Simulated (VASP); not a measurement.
# GaP(110): relaxation, ionisation energy and affinity, part 2 of 4

Aim: ionisation energy and electron affinity of GaP(110), from a slab and a bulk run lined up through core potentials. The crystal is strained by +4 % in the plane, against this functional's own lattice.

VASP 6.6.1, plane waves and PAW; the level of theory is named at each step.

So far, gap on the k-mesh (eV): step 3 (band edges of the bulk) 1.52.

## 4. Relax the strained bulk along the normal

This step: PBE; plane waves and PAW (Ga, P); invented cell (VASP 6.6.1).

System of this step: GaP. Symmetry: Imm2, No. 44, orthorhombic system. The conventional cell has a = 3.913 Å, b = 4.070 Å, c = 5.755 Å, α = 90.00°, β = 90.00°, γ = 90.00°. Nearest to Ga lie 4 P at 2.43 to 2.49 Å. P has 4 Ga at 2.43 to 2.49 Å nearest. Farther neighbours are not listed.

With the plane strained, the crystal finds a new spacing along the normal.

The input, INCAR:

```
SYSTEM = GaP
PREC = Accurate
ENCUT = 420
EDIFF = 1E-06
NELM = 120
ISMEAR = 0
SIGMA = 0.03
LREAL = .FALSE.
ALGO = Normal
GGA = PE
NBANDS = 14
LORBIT = 11
LWAVE = .FALSE.
LCHARG = .FALSE.
KPAR = 4
IBRION = 2
NSW = 30
ISIF = 3
EDIFFG = -0.01
POTIM = 0.4
LATTICE_CONSTRAINTS = .FALSE. .FALSE. .TRUE.
```

The input, POSCAR:

```
GaP
1.0
    4.0695860214      0.0000000000      0.0000000000
    0.0000000000      5.7552637447      0.0000000000
    0.0000000000      0.0000000000      3.9130634821
Ga P
2 2
Direct
    0.0000000000      0.0000000000      0.0000000000
    0.5000000000      0.5000000000      0.5000000000
    0.0000000000      0.7500000000      0.5000000000
    0.5000000000      0.2500000000      0.0000000000
```

The input, KPOINTS:

```
Automatic mesh
0
Gamma
7 5 7
0 0 0
```

Potentials, in the order of the species: Ga and P (PBE family, release 64).

Run with:

```sh
mpirun -np 4 vasp_std
```

The log of the run:

```text
[banner, memory and clock lines left out]
running    4 mpi-ranks, on    1 nodes
 distrk:  each k-point on    1 cores,    4 groups
 distr:  one band on    1 cores,    1 groups

 POSCAR found type information on POSCAR GaP
 POSCAR found :  2 types and       4 ions
 LDA part: xc-table for (Slater+PW92), standard interpolation
 POSCAR, INCAR and KPOINTS ok, starting setup
 FFT: planning ... GRIDC
 FFT: planning ... GRID_SOFT
 FFT: planning ... GRID
 WAVECAR not read
 entering main loop
       N       E                     dE             d eps       ncg     rms          rms(c)
DAV:   1     0.390039355658E+02    0.39004E+02   -0.53801E+03  1344   0.801E+02
DAV:   2    -0.154010714183E+02   -0.54405E+02   -0.49672E+02  1806   0.131E+02
DAV:   3    -0.185045217705E+02   -0.31035E+01   -0.30821E+01  1788   0.323E+01
DAV:   4    -0.185447463599E+02   -0.40225E-01   -0.40206E-01  1602   0.441E+00
DAV:   5    -0.185455731789E+02   -0.82682E-03   -0.82664E-03  1800   0.634E-01    0.615E+00
DAV:   6    -0.181153744446E+02    0.43020E+00   -0.61730E-01  1440   0.383E+00    0.373E+00
DAV:   7    -0.180587910463E+02    0.56583E-01   -0.25169E-01  1740   0.245E+00    0.139E+00
DAV:   8    -0.180561568521E+02    0.26342E-02   -0.24942E-02  1566   0.862E-01    0.160E-01
DAV:   9    -0.180563208621E+02   -0.16401E-03   -0.18355E-03  1716   0.276E-01    0.880E-02
DAV:  10    -0.180566939343E+02   -0.37307E-03   -0.62921E-04  1458   0.154E-01    0.351E-02
DAV:  11    -0.180566967825E+02   -0.28482E-05   -0.23183E-05  1810   0.280E-02    0.166E-02
DAV:  12    -0.180566991461E+02   -0.23637E-05   -0.32764E-06  1548   0.109E-02    0.117E-02
DAV:  13    -0.180567012988E+02   -0.21527E-05   -0.28856E-06  1604   0.993E-03    0.134E-03
DAV:  14    -0.180567012077E+02    0.91060E-07   -0.22055E-07   846   0.271E-03
   1 F= -.18056701E+02 E0= -.18056701E+02  d E =-.180567E+02
 curvature:   0.00 expect dE= 0.000E+00 dE for cont linesearch  0.000E+00
 trial: gam= 0.00000 g(F)=  0.431E-02 g(S)=  0.126E-01 ort = 0.000E+00 (trialstep = 0.100E+01)
 search vector abs. value=  0.169E-01
 bond charge predicted
       N       E                     dE             d eps       ncg     rms          rms(c)
DAV:   1    -0.180744279632E+02   -0.17727E-01   -0.20072E-01  1452   0.247E+00    0.365E-01
DAV:   2    -0.180702731375E+02    0.41548E-02   -0.10488E-02  1698   0.602E-01    0.212E-01
DAV:   3    -0.180687321486E+02    0.15410E-02   -0.41045E-03  1698   0.333E-01    0.539E-02
DAV:   4    -0.180686863659E+02    0.45783E-04   -0.32606E-04  1608   0.109E-01    0.498E-02
DAV:   5    -0.180686727530E+02    0.13613E-04   -0.58351E-05  1698   0.429E-02    0.208E-02
DAV:   6    -0.180686742695E+02   -0.15165E-05   -0.75555E-06  1536   0.157E-02    0.851E-03
DAV:   7    -0.180686752573E+02   -0.98776E-06   -0.83909E-07   972   0.589E-03
   2 F= -.18068675E+02 E0= -.18068675E+02  d E =-.119740E-01
[...]
3 F= -.18071054E+02 E0= -.18071054E+02  d E =-.143533E-01
[...]
4 F= -.18072355E+02 E0= -.18072355E+02  d E =-.130018E-02
 trial-energy change:   -0.001300  1 .order   -0.001307   -0.002390   -0.000224
 step:   1.2472(harm=  1.2447)  dis= 0.00580  next Energy=   -18.072366 (dE=-0.131E-02)
 bond charge predicted
       N       E                     dE             d eps       ncg     rms          rms(c)
DAV:   1    -0.180723630385E+02   -0.83214E-05   -0.42967E-04  1464   0.116E-01    0.129E-02
DAV:   2    -0.180723658485E+02   -0.28100E-05   -0.33724E-05  1656   0.360E-02    0.363E-03
DAV:   3    -0.180723655452E+02    0.30329E-06   -0.41604E-07   870   0.530E-03
   5 F= -.18072366E+02 E0= -.18072366E+02  d E =-.131106E-02
 curvature:  -0.68 expect dE=-0.746E-05 dE for cont linesearch -0.174E-08
 trial: gam= 0.02562 g(F)=  0.336E-06 g(S)=  0.106E-04 ort =-0.244E-05 (trialstep = 0.115E+01)
 search vector abs. value=  0.123E-04
 reached required accuracy - stopping structural energy minimisation
```

Elapsed: 15 s, on 4 MPI ranks of Intel Xeon 6975P-C (Granite Rapids), shared host; peak memory 0.8 GiB; 57 s of CPU time.

Parts of OUTCAR (step 4):

```text
  LATTYP: Found a simple orthorhombic cell.
 ALAT       =     3.9130634821
 B/A-ratio  =     1.0400000000
 C/A-ratio  =     1.4707821049

 Subroutine GETGRP returns: Found  4 space group operations
 (whereof  4 operations were pure point group operations)

The static configuration has the point symmetry C_2v.

 Found     48 irreducible k-points:

   k-points           NKPTS =     48   k-points in BZ     NKDIM =     48   number of bands    NBANDS=     14

   dimension x,y,z NGX =    28 NGY =   40 NGZ =   28
   dimension x,y,z NGXF=    56 NGYF=   80 NGZF=   56

   ENCUT  =  420.0 eV  30.87 Ry    5.56 a.u.   6.80  9.62  6.54*2*pi/ulx,y,z

   NELECT =      16.0000    total number of electrons

 E-fermi :   2.8608

 k-point     1 :       0.0000    0.0000    0.0000
  band No.  band energies     occupation
    ...
      4      -0.0428      2.00000
      5       0.5457      2.00000
      6       2.2986      2.00000
      7       2.3188      2.00000
      8       2.6705      2.00000
      9       3.3773      0.00000
     10       4.0586      0.00000
     11       4.8904      0.00000
     12       6.0426      0.00000
     13       6.5004      0.00000
    ...

 k-point     2 :       0.1429    0.0000    0.0000
  band No.  band energies     occupation
    ...
      4      -0.5721      2.00000
      5       0.6614      2.00000
      6       0.8891      2.00000
      7       1.8524      2.00000
      8       2.6044      2.00000
      9       4.5657      0.00000
     10       4.9997      0.00000
     11       5.1419      0.00000
     12       6.2238      0.00000
     13       6.8188      0.00000
    ...

  Total       -3.7387627     -3.1340110     -0.0331275      0.0000000      0.0000000      0.0000000
  in kB      -66.4866452    -55.7323080     -0.5891092      0.0000000      0.0000000      0.0000000
  external PRESSURE =     -40.9360208 kB  Pullay stress =       0.0000000 kB

  energy-cutoff  :      420.00
  volume of cell :       90.10
      direct lattice vectors                 reciprocal lattice vectors
     4.069586021  0.000000000  0.000000000     0.245725240  0.000000000  0.000000000
     0.000000000  5.755263745  0.000000000     0.000000000  0.173753983  0.000000000
     0.000000000  0.000000000  3.846702551     0.000000000  0.000000000  0.259962913

 POSITION                                       TOTAL-FORCE (eV/Angst)
 -----------------------------------------------------------------------------------
      0.00000      0.01638      0.00000         0.000000      0.001476      0.000000
      2.03479      2.89401      1.92335         0.000000      0.001476      0.000000
      0.00000      4.30007      1.92335         0.000000     -0.001476      0.000000
      2.03479      1.42243      0.00000        -0.000000     -0.001476      0.000000
 -----------------------------------------------------------------------------------
    total drift:                               -0.000000     -0.000107      0.000001

  FREE ENERGIE OF THE ION-ELECTRON SYSTEM (eV)
  ---------------------------------------------------
  free  energy   TOTEN  =       -18.0723655452 eV

  energy  without entropy=      -18.0723655452  energy(sigma->0) =      -18.07236555

 total charge
# of ion       s       p       d       tot
------------------------------------------
    1        1.060   1.115   0.134   2.309
    2        1.060   1.115   0.134   2.309
    3        1.031   1.463   0.000   2.494
    4        1.031   1.463   0.000   2.494
--------------------------------------------------
tot          4.183   5.155   0.268   9.606

[... 1 part as in an earlier step ...]

[... 7 further parts left out ...]
```

The run keeps the 4 symmetry operations of its start, so it cannot find a distortion of lower symmetry.

Step by step:

| step | energy less that of the first step (eV) | largest force (eV/Å) | pressure (GPa) | volume (Å³) |
| --- | --- | --- | --- | --- |
| 1 | 0.0000 | 0.1671 | -5.00 | 91.65 |
| 2 | -0.0120 | 0.1277 | -4.38 | 90.64 |
| 3 | -0.0144 | 0.1039 | -3.97 | 89.99 |
| 4 | -0.0157 | 0.0113 | -4.08 | 90.09 |
| 5 | -0.0157 | 0.0015 | -4.09 | 90.10 |

| cell as run | before | after | change |
| --- | --- | --- | --- |
| a (Å) | 4.070 | 4.070 | -0.0 % |
| b (Å) | 5.755 | 5.755 | -0.0 % |
| c (Å) | 3.913 | 3.847 | -1.7 % |
| volume (Å³/atom) | 22.91 | 22.52 | -1.7 % |

The atoms that moved most (Å, as changes of fractional coordinates times the final cell):

| atom | dx | dy | dz | length |
| --- | --- | --- | --- | --- |
| P3 | 0.000 | -0.016 | 0.000 | 0.016 |
| Ga2 | 0.000 | 0.016 | 0.000 | 0.016 |
| Ga1 | 0.000 | 0.016 | 0.000 | 0.016 |
| P4 | 0.000 | -0.016 | 0.000 | 0.016 |

The relaxed structure:

```xyz
4
Lattice="4.0696 0.0000 0.0000 0.0000 5.7553 0.0000 0.0000 0.0000 3.8467" Properties=species:S:1:pos:R:3 pbc="T T T"
Ga    0.0000    0.0164    0.0000
Ga    2.0348    2.8940    1.9234
P     0.0000    4.3001    1.9234
P     2.0348    1.4224    0.0000
```

Numbers from this step:

| Item | Value |
| --- | --- |
| electronic cycles | 35 |
| electrons | 16 |
| free energy (TOTEN) | -18.07 eV |
| Fermi energy | 2.861 eV |
| gap on the k-mesh | 0.7068 eV |

The run ended after 5 ionic steps, 0.016 eV below its first step, once forces and stress met EDIFFG = -0.01.

No direct gap is given, since this cell folds other wave vectors onto the zone centre.

## 5. Band edges of the strained bulk

The strained bulk gives the band edges and core potentials for the line-up.

The input, INCAR:

```
SYSTEM = GaP
PREC = Normal
ENCUT = 320
EDIFF = 1E-06
NELM = 120
ISMEAR = 0
SIGMA = 0.03
LREAL = .FALSE.
ALGO = Normal
GGA = PE
NBANDS = 14
LORBIT = 11
LWAVE = .FALSE.
LCHARG = .FALSE.
KPAR = 4
```

The input, POSCAR:

```
GaP
1.0
    4.0695860214      0.0000000000      0.0000000000
    0.0000000000      5.7552637447      0.0000000000
    0.0000000000      0.0000000000      3.8467025508
Ga P
2 2
Direct
    0.0000000000      0.0028465555      0.0000000000
    0.5000000000      0.5028465555      0.5000000000
    0.0000000000      0.7471534445      0.5000000000
    0.5000000000      0.2471534445      0.0000000000
```

The input, KPOINTS:

```
Automatic mesh
0
Gamma
11 8 11
0 0 0
```

Run with:

```sh
mpirun -np 4 vasp_std
```

The log of the run:

```text
[... set-up lines as in an earlier step ...]
 entering main loop
       N       E                     dE             d eps       ncg     rms          rms(c)
DAV:   1     0.315326808442E+02    0.31533E+02   -0.47055E+03  5040   0.658E+02
DAV:   2    -0.159765742815E+02   -0.47509E+02   -0.43595E+02  6866   0.119E+02
DAV:   3    -0.185442502243E+02   -0.25677E+01   -0.25504E+01  6690   0.284E+01
DAV:   4    -0.185759428253E+02   -0.31693E-01   -0.31677E-01  6060   0.384E+00
DAV:   5    -0.185765719237E+02   -0.62910E-03   -0.62897E-03  6714   0.526E-01    0.631E+00
DAV:   6    -0.181386337138E+02    0.43794E+00   -0.61710E-01  5508   0.384E+00    0.384E+00
DAV:   7    -0.180777261469E+02    0.60908E-01   -0.26103E-01  6404   0.251E+00    0.141E+00
DAV:   8    -0.180748791308E+02    0.28470E-02   -0.26127E-02  5904   0.881E-01    0.163E-01
DAV:   9    -0.180750300208E+02   -0.15089E-03   -0.18469E-03  6510   0.277E-01    0.880E-02
DAV:  10    -0.180753796720E+02   -0.34965E-03   -0.58725E-04  5568   0.149E-01    0.326E-02
DAV:  11    -0.180753830576E+02   -0.33856E-05   -0.25208E-05  6762   0.297E-02    0.179E-02
DAV:  12    -0.180753847238E+02   -0.16662E-05   -0.31024E-06  5764   0.105E-02    0.134E-02
DAV:  13    -0.180753871215E+02   -0.23976E-05   -0.31607E-06  6052   0.104E-02    0.176E-03
DAV:  14    -0.180753871859E+02   -0.64483E-07   -0.35528E-07  3318   0.354E-03
   1 F= -.18075387E+02 E0= -.18075387E+02  d E =-.262991E-15
```

Elapsed: 7.6 s, on 4 MPI ranks; peak memory 0.83 GiB.

Parts of OUTCAR (step 5):

```text
   k-points           NKPTS =    180   k-points in BZ     NKDIM =    180   number of bands    NBANDS=     14

   ENCUT  =  320.0 eV  23.52 Ry    4.85 a.u.   5.94  8.39  5.61*2*pi/ulx,y,z

   NELECT =      16.0000    total number of electrons

 E-fermi :   2.8188

 k-point     1 :       0.0000    0.0000    0.0000
  band No.  band energies     occupation
    ...
      4      -0.0437      2.00000
      5       0.5446      2.00000
      6       2.2979      2.00000
      7       2.3175      2.00000
      8       2.6691      2.00000
      9       3.3765      0.00000
     10       4.0592      0.00000
     11       4.8904      0.00000
     12       6.0442      0.00000
     13       6.5019      0.00000
    ...

  Total       -3.7607177     -3.1261208     -0.0668079      0.0000000      0.0000000      0.0000000
  in kB      -66.8770710    -55.5919970     -1.1880491      0.0000000      0.0000000      0.0000000
  external PRESSURE =     -41.2190390 kB  Pullay stress =       0.0000000 kB

 POSITION                                       TOTAL-FORCE (eV/Angst)
 -----------------------------------------------------------------------------------
      0.00000      0.01638      0.00000        -0.000000      0.001718     -0.000000
      2.03479      2.89401      1.92335        -0.000000      0.001718     -0.000000
      0.00000      4.30007      1.92335         0.000000     -0.001718      0.000000
      2.03479      1.42243      0.00000         0.000000     -0.001718      0.000000
 -----------------------------------------------------------------------------------
    total drift:                               -0.000000     -0.000764      0.000003

  FREE ENERGIE OF THE ION-ELECTRON SYSTEM (eV)
  ---------------------------------------------------
  free  energy   TOTEN  =       -18.0753871859 eV

  energy  without entropy=      -18.0753871859  energy(sigma->0) =      -18.07538719

[... 1 part as in an earlier step ...]

[... 14 further parts left out ...]
```

Numbers from this step:

| Quantity | Value |
| --- | --- |
| electronic cycles | 14 |
| free energy (TOTEN) | -18.08 eV |
| Fermi energy | 2.819 eV |
| gap on the k-mesh | 0.7074 eV |

No direct gap is given, since this cell folds other wave vectors onto the zone centre.

(Continued in part 3 of 4.)

[Lines on the potential files, build, host, timing and source positions are cut from VASP's logs without a mark.]

[Logs are printed without paths, hosts, clocks, repeated set-up lines and the standing remarks that a program may print on its own settings, such as how far it seeks lower states.]

[Hosts, paths, dates, database ids (printed as entryN), source tags and the programs' standing remarks are cut or masked in the printed files.]

[Runs that stopped without an error message from VASP are left out.]

[In band tables of VASP the shares of atoms and orbitals are scaled to a sum of 1 inside the atoms' spheres.]
